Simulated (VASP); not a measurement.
# BiP with PBE + D3(BJ): from relaxation to properties, part 2 of 6

Aim: relax BiP, then compute properties on the relaxed cell. The cell is invented: it takes the structure of COD entry 9008831, AlP (space group 216 there), with some of its atoms replaced by other elements, volume scaled by an estimate. It may not be a known or stable phase.

VASP 6.6.1, plane waves and PAW; the level of theory is named at each step.

Still holding for the runs below: The k-mesh is coarse for a metal.

So far. Step 2 (Rough relaxation of the start cell): It ends with forces that vanish by symmetry and a pressure of 0.03 GPa.

### 3. Relaxing cell and atoms (PBE + D3(BJ))

Level of this step: PBE with D3(BJ); plane waves and PAW (Bi_d, P); invented cell (VASP).

Properties are meant for the cell that this level of theory prefers, so cell and atoms are relaxed first (ISIF = 3) until forces and stress are small; EDIFFG sets the threshold.

INCAR reads:

```
SYSTEM = BiP
PREC = Accurate
ENCUT = 400
EDIFF = 1E-06
NELM = 100
ISMEAR = -1
SIGMA = 0.05
LREAL = .FALSE.
ALGO = Normal
GGA = PE
IVDW = 12
NBANDS = 16
LORBIT = 11
LWAVE = .FALSE.
LCHARG = .FALSE.
IBRION = 2
NSW = 60
ISIF = 3
EDIFFG = -0.01
```

POSCAR reads:

```
BiP
1.0
    0.0000000000      3.1968698888      3.1968698888
    3.1968698888      0.0000000000      3.1968698888
    3.1968698888      3.1968698888      0.0000000000
Bi P
1 1
Direct
    0.0000000000      0.0000000000      0.0000000000
    0.2500000000      0.2500000000      0.2500000000
```

KPOINTS reads:

```
Automatic mesh
0
Gamma
6 6 6
0 0 0
```

PAW data sets: Bi_d and P (PBE family, release 64).

On the command line:

```sh
mpirun -np 1 vasp_std
```

What it wrote:

```text
[... set-up lines as in an earlier step ...]
 entering main loop
       N       E                     dE             d eps       ncg     rms          rms(c)
DAV:   1     0.135201350297E+03    0.13520E+03   -0.86266E+03   512   0.102E+03
DAV:   2     0.458755881191E-01   -0.13516E+03   -0.13328E+03   568   0.296E+02
DAV:   3    -0.876702135854E+01   -0.88129E+01   -0.87878E+01   672   0.844E+01
DAV:   4    -0.895802197716E+01   -0.19100E+00   -0.19098E+00   656   0.146E+01
DAV:   5    -0.896472105024E+01   -0.66991E-02   -0.66990E-02   712   0.228E+00    0.370E+00
DAV:   6    -0.855176545194E+01    0.41296E+00   -0.16392E+00   728   0.607E+00    0.226E+00
DAV:   7    -0.855529521316E+01   -0.35298E-02   -0.11241E-01   584   0.180E+00    0.134E+00
DAV:   8    -0.855346186283E+01    0.18334E-02   -0.16691E-02   672   0.118E+00    0.119E-01
DAV:   9    -0.855295294028E+01    0.50892E-03   -0.36852E-03   696   0.444E-01    0.111E-01
DAV:  10    -0.855307711272E+01   -0.12417E-03   -0.46970E-04   608   0.168E-01    0.395E-02
DAV:  11    -0.855312092354E+01   -0.43811E-04   -0.14291E-04   624   0.793E-02    0.125E-02
DAV:  12    -0.855312345667E+01   -0.25331E-05   -0.15003E-05   680   0.200E-02    0.447E-03
DAV:  13    -0.855312442028E+01   -0.96361E-06   -0.22350E-06   616   0.944E-03
   1 F= -.92095907E+01 E0= -.92071899E+01  d E =-.920959E+01
 curvature:   0.00 expect dE= 0.000E+00 dE for cont linesearch  0.000E+00
 trial: gam= 0.00000 g(F)=  0.837E-47 g(S)=  0.683E-02 ort = 0.000E+00 (trialstep = 0.100E+01)
 search vector abs. value=  0.683E-02
 bond charge predicted
       N       E                     dE             d eps       ncg     rms          rms(c)
DAV:   1    -0.866298330335E+01   -0.10986E+00   -0.25386E+00   664   0.243E+01    0.160E+00
DAV:   2    -0.858656683566E+01    0.76416E-01   -0.13418E-01   640   0.570E+00    0.664E-01
DAV:   3    -0.857083095656E+01    0.15736E-01   -0.68303E-02   656   0.367E+00    0.999E-02
DAV:   4    -0.857098085450E+01   -0.14990E-03   -0.20832E-03   544   0.438E-01    0.573E-02
DAV:   5    -0.857101109575E+01   -0.30241E-04   -0.27246E-04   768   0.134E-01    0.246E-02
DAV:   6    -0.857100674936E+01    0.43464E-05   -0.43238E-05   624   0.745E-02    0.686E-03
DAV:   7    -0.857100674388E+01    0.54779E-08   -0.71398E-06   616   0.325E-02
   2 F= -.92114754E+01 E0= -.92092265E+01  d E =-.188470E-02
 trial-energy change:   -0.001885  1 .order   -0.001681   -0.006825    0.003463
 step:   0.6888(harm=  0.6634)  dis= 0.00000  next Energy=    -9.212008 (dE=-0.242E-02)
 bond charge predicted
       N       E                     dE             d eps       ncg     rms          rms(c)
DAV:   1    -0.857546823495E+01   -0.44615E-02   -0.23908E-01   664   0.720E+00    0.502E-01
DAV:   2    -0.856798805437E+01    0.74802E-02   -0.13190E-02   640   0.180E+00    0.205E-01
DAV:   3    -0.856650620994E+01    0.14818E-02   -0.63319E-03   664   0.113E+00    0.300E-02
DAV:   4    -0.856652889707E+01   -0.22687E-04   -0.18325E-04   528   0.129E-01    0.180E-02
DAV:   5    -0.856654355103E+01   -0.14654E-04   -0.25755E-05   776   0.382E-02    0.732E-03
DAV:   6    -0.856654700335E+01   -0.34523E-05   -0.36388E-06   608   0.182E-02    0.198E-03
DAV:   7    -0.856654634972E+01    0.65363E-06   -0.54375E-07   264   0.838E-03
   3 F= -.92119410E+01 E0= -.92096518E+01  d E =-.235024E-02
 curvature:  -0.33 expect dE=-0.153E-05 dE for cont linesearch -0.153E-05
 trial: gam=-0.02539 g(F)=  0.106E-46 g(S)=  0.464E-05 ort = 0.178E-03 (trialstep = 0.938E+00)
 search vector abs. value=  0.325E-08
 reached required accuracy - stopping structural energy minimisation
```

The job ended after 38 s (1 MPI rank of AMD EPYC 7R43, shared host; peak memory 0.14 GiB).

OUTCAR, selected parts (step 3):

```text
  LATTYP: Found a face centered cubic cell.
 ALAT       =     6.3937397776

The static configuration has the point symmetry T_d .

 Found     16 irreducible k-points:

   k-points           NKPTS =     16   k-points in BZ     NKDIM =     16   number of bands    NBANDS=     16

   dimension x,y,z NGX =    30 NGY =   30 NGZ =   30
   dimension x,y,z NGXF=    60 NGYF=   60 NGZF=   60

   ENCUT  =  400.0 eV  29.40 Ry    5.42 a.u.   7.37  7.37  7.37*2*pi/ulx,y,z

   NELECT =      20.0000    total number of electrons

 Edisp (eV)   -0.64047

 E-fermi :   4.6081

 k-point     1 :       0.0000    0.0000    0.0000
  band No.  band energies     occupation
    ...
      6      -8.5861      2.00000
      7      -1.4953      2.00000
      8       2.7589      2.00000
      9       2.7589      2.00000
     10       2.7589      2.00000
     11       5.4315      0.00000
     12       5.4315      0.00000
     13       5.4315      0.00000
     14       8.8050      0.00000
     15      11.8824      0.00000
    ...

 k-point     2 :       0.1667    0.0000    0.0000
  band No.  band energies     occupation
    ...
      6      -8.3663      2.00000
      7      -2.2639      2.00000
      8       2.4705      2.00000
      9       2.4705      2.00000
     10       2.6353      2.00000
     11       5.8438      0.00000
     12       5.8438      0.00000
     13       5.8862      0.00000
     14       9.8840      0.00000
     15      11.2059      0.00000
    ...

 Edisp (eV)   -0.64539

  Total       0.00801     0.00801     0.00801     0.00000     0.00000     0.00000
  in kB       0.19335     0.19335     0.19335     0.00000     0.00000     0.00000
  external pressure =        0.19 kB  Pullay stress =        0.00 kB

  energy-cutoff  :      400.00
  volume of cell :       66.35
      direct lattice vectors                 reciprocal lattice vectors
     0.000000000  3.213183531  3.213183531    -0.155608914  0.155608914  0.155608914
     3.213183531 -0.000000000  3.213183531     0.155608914 -0.155608914  0.155608914
     3.213183531  3.213183531  0.000000000     0.155608914  0.155608914 -0.155608914

 POSITION                                       TOTAL-FORCE (eV/Angst)
 -----------------------------------------------------------------------------------
      0.00000      0.00000      0.00000        -0.000000      0.000000      0.000000
      1.60659      1.60659      1.60659         0.000000     -0.000000     -0.000000
 -----------------------------------------------------------------------------------
    total drift:                                0.000000      0.000000      0.000000

  FREE ENERGIE OF THE ION-ELECTRON SYSTEM (eV)
  ---------------------------------------------------
  free  energy   TOTEN  =        -9.2119409873 eV

  energy  without entropy=       -9.2073625722  energy(sigma->0) =       -9.20965178

 total charge
# of ion       s       p       d       tot
------------------------------------------
    1        1.592   1.203   9.934  12.729
    2        1.109   1.346   0.000   2.455
--------------------------------------------------
tot          2.701   2.549   9.934  15.184

[... 2 parts as in an earlier step ...]

[... 7 further parts left out ...]
```

Step by step:

```
step  energy less that of the first step (eV)  largest force (eV/Å)  pressure (GPa)  volume (Å³)
   1                                   0.0000                0.0000            0.75        65.34
   2                                  -0.0019                0.0000           -0.37        66.81
   3                                  -0.0023                0.0000            0.02        66.35
```

```
conventional cell, symmetrised  before  after  change
                         a (Å)   6.394  6.426  +0.5 %
                         b (Å)   6.394  6.426  +0.5 %
                         c (Å)   6.394  6.426  +0.5 %
              volume (Å³/atom)   32.67  33.17  +1.5 %
```

The relaxed structure:

```xyz
2
Lattice="0.0000 3.2132 3.2132 3.2132 0.0000 3.2132 3.2132 3.2132 0.0000" Properties=species:S:1:pos:R:3 pbc="T T T"
Bi    0.0000    0.0000    0.0000
P     1.6066    1.6066    1.6066
```

Numbers from this step:

```yaml
irreducible_k_points: 16
free_energy_toten: -9.212 eV
energy_at_zero_smearing: -9.210 eV
fermi_energy: 4.608 eV
pressure: 0.01933 GPa
scf_cycles_over_all_ionic_steps: 27
```

It ends with forces that vanish by symmetry and a pressure of 0.02 GPa.

### 4. Second relaxation

A relaxation keeps the plane waves of the cell it began with, so it is repeated from the new cell, on a basis made for it.

INCAR is that of step 3.

POSCAR reads:

```
BiP
1.0
    0.0000000000      3.2131835306      3.2131835306
    3.2131835306      0.0000000000      3.2131835306
    3.2131835306      3.2131835306      0.0000000000
Bi P
1 1
Direct
    0.0000000000      0.0000000000      0.0000000000
    0.2500000000      0.2500000000      0.2500000000
```

KPOINTS is that of step 3.

On the command line:

```sh
mpirun -np 1 vasp_std
```

What it wrote:

```text
[... set-up lines as in an earlier step ...]
 entering main loop
       N       E                     dE             d eps       ncg     rms          rms(c)
DAV:   1     0.133684324133E+03    0.13368E+03   -0.86880E+03   520   0.104E+03
DAV:   2    -0.269865210697E+00   -0.13395E+03   -0.13102E+03   608   0.290E+02
DAV:   3    -0.878746300574E+01   -0.85176E+01   -0.84991E+01   648   0.821E+01
DAV:   4    -0.897182549499E+01   -0.18436E+00   -0.18434E+00   632   0.144E+01
DAV:   5    -0.898018210638E+01   -0.83566E-02   -0.83566E-02   792   0.252E+00    0.365E+00
DAV:   6    -0.856465488998E+01    0.41553E+00   -0.17002E+00   720   0.613E+00    0.221E+00
DAV:   7    -0.856907409528E+01   -0.44192E-02   -0.11332E-01   592   0.183E+00    0.134E+00
DAV:   8    -0.856740028742E+01    0.16738E-02   -0.17828E-02   696   0.120E+00    0.138E-01
DAV:   9    -0.856680728887E+01    0.59300E-03   -0.40529E-03   704   0.460E-01    0.115E-01
DAV:  10    -0.856695323300E+01   -0.14594E-03   -0.51422E-04   568   0.175E-01    0.383E-02
DAV:  11    -0.856699164585E+01   -0.38413E-04   -0.14604E-04   640   0.851E-02    0.111E-02
DAV:  12    -0.856699538595E+01   -0.37401E-05   -0.16344E-05   648   0.217E-02    0.331E-03
DAV:  13    -0.856699618716E+01   -0.80122E-06   -0.23102E-06   624   0.932E-03
   1 F= -.92123908E+01 E0= -.92101016E+01  d E =-.921239E+01
 curvature:   0.00 expect dE= 0.000E+00 dE for cont linesearch  0.000E+00
 trial: gam= 0.00000 g(F)=  0.177E-46 g(S)=  0.192E-05 ort = 0.000E+00 (trialstep = 0.100E+01)
 search vector abs. value=  0.192E-05
 reached required accuracy - stopping structural energy minimisation
```

Elapsed: 18 s, on 1 MPI rank; peak memory 0.13 GiB.

From OUTCAR (step 4):

```text
  LATTYP: Found a face centered cubic cell.
 ALAT       =     6.4263670612

The static configuration has the point symmetry T_d .

 Found     16 irreducible k-points:

   ENCUT  =  400.0 eV  29.40 Ry    5.42 a.u.   7.41  7.41  7.41*2*pi/ulx,y,z

   NELECT =      20.0000    total number of electrons

 E-fermi :   4.6078

 k-point     1 :       0.0000    0.0000    0.0000
  band No.  band energies     occupation
    ...
      6      -8.5863      2.00000
      7      -1.4956      2.00000
      8       2.7586      2.00000
      9       2.7586      2.00000
     10       2.7586      2.00000
     11       5.4314      0.00000
     12       5.4314      0.00000
     13       5.4314      0.00000
     14       8.8043      0.00000
     15      11.8823      0.00000
    ...

 k-point     2 :       0.1667    0.0000    0.0000
  band No.  band energies     occupation
    ...
      6      -8.3665      2.00000
      7      -2.2641      2.00000
      8       2.4702      2.00000
      9       2.4702      2.00000
     10       2.6351      2.00000
     11       5.8436      0.00000
     12       5.8436      0.00000
     13       5.8860      0.00000
     14       9.8834      0.00000
     15      11.2058      0.00000
    ...

 Edisp (eV)   -0.64539

  Total       0.00515     0.00515     0.00515    -0.00000     0.00000     0.00000
  in kB       0.12440     0.12440     0.12440    -0.00000     0.00000     0.00000
  external pressure =        0.12 kB  Pullay stress =        0.00 kB

  energy-cutoff  :      400.00
  volume of cell :       66.35
      direct lattice vectors                 reciprocal lattice vectors
     0.000000000  3.213183531  3.213183531    -0.155608914  0.155608914  0.155608914
     3.213183531  0.000000000  3.213183531     0.155608914 -0.155608914  0.155608914
     3.213183531  3.213183531  0.000000000     0.155608914  0.155608914 -0.155608914

 POSITION                                       TOTAL-FORCE (eV/Angst)
 -----------------------------------------------------------------------------------
      0.00000      0.00000      0.00000        -0.000000     -0.000000     -0.000000
      1.60659      1.60659      1.60659         0.000000      0.000000      0.000000
 -----------------------------------------------------------------------------------
    total drift:                                0.000000      0.000000      0.000000

  FREE ENERGIE OF THE ION-ELECTRON SYSTEM (eV)
  ---------------------------------------------------
  free  energy   TOTEN  =        -9.2123908247 eV

  energy  without entropy=       -9.2078122768  energy(sigma->0) =       -9.21010155

[... 6 parts as in an earlier step ...]

[... 6 further parts left out ...]
```

CONTCAR:

```
BiP
   1.00000000000000
     0.0000000000000000    3.2131835305999998    3.2131835305999998
     3.2131835305999998    0.0000000000000000    3.2131835305999998
     3.2131835305999998    3.2131835305999998    0.0000000000000000
  Bi              P
     1     1
Direct
     0.0000000000000000    0.0000000000000000    0.0000000000000000
     0.2500000000000000    0.2500000000000000    0.2500000000000000
```

Little changed from the start: no atom moved by 0.005 Å and no cell edge by 0.1 %.

This step gave:

```yaml
pressure: 0.01244 GPa
scf_cycles_over_all_ionic_steps: 13
```

It ends with forces that vanish by symmetry and a pressure of 0.01 GPa. The volume moved by under 0.01 %: the run met its threshold at the first step.

### 5. Density, ELF and potential (PBE + D3(BJ))

A single point on the relaxed cell gives a clean self-consistent state, with density, ELF and potential written out.

INCAR: that of step 4 with these lines changed.

```diff
@@ -14,6 +14,5 @@
 LWAVE = .FALSE.
-LCHARG = .FALSE.
-IBRION = 2
-NSW = 60
-ISIF = 3
-EDIFFG = -0.01
+LCHARG = .TRUE.
+ISIF = 2
+LELF = .TRUE.
+LVHAR = .TRUE.
```

POSCAR is that of step 4.

KPOINTS is that of step 4.

On the command line:

```sh
mpirun -np 1 vasp_std
```

What it wrote:

```text
[... set-up lines as in an earlier step ...]
 entering main loop
       N       E                     dE             d eps       ncg     rms          rms(c)
[... 13 cycles as in an earlier step ...]
   1 F= -.92123908E+01 E0= -.92101016E+01  d E =-.457855E-02
```

Run time: 18 s. Hardware: 1 MPI rank; peak memory 0.13 GiB.

Parts of OUTCAR (step 5):

```text
   NELECT =      20.0000    total number of electrons

 E-fermi :   4.6078

 Edisp (eV)   -0.64539

[... 20 parts as in an earlier step ...]

[... 2 further parts left out ...]
```

This step gave:

```yaml
scf_cycles: 13
```

Valence electrons inside each PAW sphere by angular momentum. Sphere charges, by row:

```
atom  s (e)  p (e)  d (e)  tot (e)
 Bi1  1.592  1.203  9.934    12.73
  P2  1.109  1.346      0    2.455
```

ELF in the ac plane of a cell with a along [110], b along [-110] and c along [001] of the cube at fractional y = 0.000, with atoms of Bi and P within 0.2 Å of it. It is the smooth field of the valence electrons, not physical close to the nuclei.

Ten even steps from '0' (0.01) to '9' (0.84), each cell a mean:
```
3464467644633355456654553
5555799975555555689986565
5547998997455545898998545
3358974798533347995599633
1258964798521137985589731
0147998997410026898898620
0026899985200014789987410
0013567653100002467764200
0001223210000000123321000
0000001000000000000000000
0000000000000000000000000
0000000000000000000000000
2210000000122211000000112
4432000002344432100001234
6653100013566654210013456
3564210124653465311113564
5364323234635355322223653
```
Columns run along a (9.1 Å), rows up along c (6.4 Å), edges of the conventional cell, whose origin can differ from the input's. Atoms in or near the plane, at fractional coordinates: Bi at (0.50, 0.00), Bi at (0.00, 0.00), P at (0.75, 0.75), P at (0.25, 0.75).

Electrostatic potential energy in the ac plane of a cell with a along [110], b along [-110] and c along [001] of the cube at fractional y = 0.000, with atoms of Bi and P within 0.2 Å of it. With pseudopotentials it is smooth inside the atoms' cores, unlike the true potential.

Ten even steps from '_' (-91 eV) to '@' (4 eV), each cell a mean:
```
__..++%%@@@@@@@@@@%%++..____--##@@@@@@@@@@@@##--__
::==##@@@@%%%%%%@@@@##==::--**%%@@@@%%%%@@@@%%**--
##%%@@@@%%++--++%%@@@@%%####%%@@@@##====##@@@@%%##
@@@@@@@@**..__..**@@@@@@@@@@@@@@%%--____==%%@@@@@@
@@@@@@@@**..__..**@@@@@@@@@@@@@@%%--____==%%@@@@@@
@@@@@@@@%%++--++%%@@@@@@@@@@@@@@@@**====##@@@@@@@@
@@@@@@@@@@%%%%%%@@@@@@@@@@@@@@@@@@@@%%%%@@@@@@@@@@
@@@@@@@@@@@@@@@@@@@@@@@@@@@@@@@@@@@@@@@@@@@@@@@@@@
@@@@@@@@@@@@@@@@@@@@@@@@@@@@@@@@@@@@@@@@@@@@@@@@@@
@@@@@@@@@@@@@@@@@@@@@@@@@@@@@@@@@@@@@@@@@@@@@@@@@@
@@@@@@@@@@@@@@@@@@@@@@@@@@@@@@@@@@@@@@@@@@@@@@@@@@
@@@@@@@@@@@@@@@@@@@@@@@@@@@@@@@@@@@@@@@@@@@@@@@@@@
@@@@@@@@@@@@@@@@@@@@@@@@@@@@@@@@@@@@@@@@@@@@@@@@@@
%%@@@@@@@@@@@@@@@@@@@@@@%%@@@@@@@@@@@@@@@@@@@@@@@@
++**%%@@@@@@@@@@@@@@%%**++**##@@@@@@@@@@@@@@@@##**
__::**@@@@@@@@@@@@@@**::__..==%%@@@@@@@@@@@@%%==..
____++%%@@@@@@@@@@%%==______::##@@@@@@@@@@@@##::__
```
Columns run along a (9.1 Å; values clipped at the 3rd and 97th percentile), rows up along c (6.4 Å), edges of the conventional cell, whose origin can differ from the input's. Atoms in or near the plane, at fractional coordinates: Bi at (0.50, 0.00), Bi at (0.00, 0.00), P at (0.75, 0.75), P at (0.25, 0.75).

Valence density in the ac plane of a cell with a along [110], b along [-110] and c along [001] of the cube at fractional y = 0.000, with atoms of Bi and P within 0.2 Å of it. It is the smooth field of the valence electrons, not physical close to the nuclei.

Ten steps, logarithmic in the rise over the least value, from '_' (-0.03 × 1e0 e/Å³) to '@' (9.32 × 1e0 e/Å³), each cell a mean:
```
@@%%++--::::::::::--++%%@@@@##==--::::::::--==##@@
##**==--------------==**####++----------------++##
====----==========----======------========------==
::::::--==--__--==--::::::::::--====::::====--::::
....::--==--__--==--::........::====..::====::....
......::--======--::..........::--========--::....
__....::----==--::::..______....::--------::....__
____......::::::......________....::::::::....____
______..............____________............______
________..........________________........________
__________________________________________________
......______________..........________________....
........__________..............____________......
--::::....______....::::----::....________....::--
++++--::....__....::--++++++==::....____....::==++
%%##++--..........--++##%%%%**--::........::==**%%
@@%%**--::......::--**%%@@@@##==::........::==##@@
```
Columns run along a (9.1 Å), rows up along c (6.4 Å), edges of the conventional cell, whose origin can differ from the input's. Atoms in or near the plane, at fractional coordinates: Bi at (0.50, 0.00), Bi at (0.00, 0.00), P at (0.75, 0.75), P at (0.25, 0.75).

In this run the pressure is 0.01 GPa, small enough to go on.

(Continued in part 3 of 6.)

[Lines on the potential files, build, host, timing and source positions are cut from VASP's logs without a mark.]

[Logs are printed without paths, hosts, clocks, repeated set-up lines and the standing remarks that a program may print on its own settings, such as how far it seeks lower states.]

[Hosts, paths, dates, database ids (printed as entryN), source tags and the programs' standing remarks are cut or masked in the printed files.]

[A measured line is paired with the nearest computed mode of its activity, which favours agreement.]

[In band tables of VASP the shares of atoms and orbitals are scaled to a sum of 1 inside the atoms' spheres.]
